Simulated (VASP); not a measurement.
OSZICAR of a VASP run on KBr (rock salt):

File OSZICAR:
```
       N       E                     dE             d eps       ncg     rms          rms(c)
DAV:   1     0.107273451506E+03    0.10727E+03   -0.74271E+03   696   0.121E+03
DAV:   2     0.211592116473E+00   -0.10706E+03   -0.98538E+02   828   0.288E+02
DAV:   3    -0.503770593058E+01   -0.52493E+01   -0.52233E+01   892   0.589E+01
DAV:   4    -0.523958859106E+01   -0.20188E+00   -0.20176E+00  1184   0.103E+01
DAV:   5    -0.524111777412E+01   -0.15292E-02   -0.15291E-02   884   0.974E-01    0.821E+00
DAV:   6    -0.509939783447E+01    0.14172E+00   -0.22923E-01   840   0.314E+00    0.562E+00
DAV:   7    -0.509281287612E+01    0.65850E-02   -0.17991E-01   868   0.286E+00    0.145E+00
DAV:   8    -0.509391483478E+01   -0.11020E-02   -0.24350E-02   860   0.144E+00    0.229E-01
DAV:   9    -0.509406581234E+01   -0.15098E-03   -0.86088E-04   932   0.225E-01    0.124E-01
DAV:  10    -0.509431154723E+01   -0.24573E-03   -0.34107E-04   812   0.158E-01    0.793E-02
DAV:  11    -0.509432208601E+01   -0.10539E-04   -0.39899E-05   884   0.620E-02    0.132E-02
DAV:  12    -0.509432252257E+01   -0.43656E-06   -0.21156E-06   856   0.135E-02
   1 F= 0.78346991E+00 E0= 0.78346991E+00  d E =0.783470E+00
```

Task: Which electronic solver shows in the log?

Result: It is blocked Davidson (ALGO = Normal, or the opening steps of other solvers). The INCAR had ALGO = Normal.

Task: Can the final energy be trusted as converged?

Result: Self-consistency was reached. It stopped with EDIFF = 1E-6, NELM = 100, NSW = 40 and EDIFFG = -0.02 after 1 ionic step (PBE GGA, plane waves, VASP's PBE PAW potentials (set 64)).

The compound is KBr in the rock salt structure. This run relaxes it under an external pressure of 20 GPa (PSTRESS = 200), so F and E0 in the last line are enthalpies: they include the pV term, which the energies of the electronic steps leave out. Rock salt is held here by symmetry; at such a pressure real KBr takes the CsCl structure.
